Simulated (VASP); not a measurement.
Here is the system:

```xyz
5
Lattice="4.3743 0.0000 0.0000 -2.1871 3.7882 0.0000 0.0000 0.0000 7.6267" Properties=species:S:1:pos:R:3 pbc="T T T"
Ba     0.0000     0.0000     0.0000
Mg     2.1871     1.2627     2.8840
Mg     0.0000     2.5255     4.7427
P      2.1871     1.2627     5.5008
P      0.0000     2.5255     2.1259
```

All values below come from PBE GGA, VASP's PBE PAW potentials (set 64) (plane waves; VASP 6.6.1). Numerical set-up: 400 eV cut-off, 5×5×3 Γ-centred mesh, Gaussian smearing of 0.050 eV, potentials Ba_sv Mg P.

**Question.** Which forces act on the atoms, in eV/Å?

**Answer.** 
```json
[
 {"atom": "Ba1", "Fx": "0.000", "Fy": "0.000", "Fz": "0.000"},
 {"atom": "Mg2", "Fx": "0.000", "Fy": "0.000", "Fz": "-0.045"},
 {"atom": "Mg3", "Fx": "0.000", "Fy": "0.000", "Fz": "0.045"},
 {"atom": "P4", "Fx": "0.000", "Fy": "0.000", "Fz": "0.113"},
 {"atom": "P5", "Fx": "0.000", "Fy": "0.000", "Fz": "-0.113"}
]
```

**Question.** Give the stress tensor in GPa (positive for a compressed cell).

**Answer.** 
```
0.39  0.00  0.00
0.00  0.39  0.00
0.00  0.00  0.27
```
The pressure is its mean diagonal, 0.35 GPa.

The structure comes from a computed database's BaMg2P2 entry (P-3m1); how it stands against other phases isn't given here. The cell was not relaxed at this level.
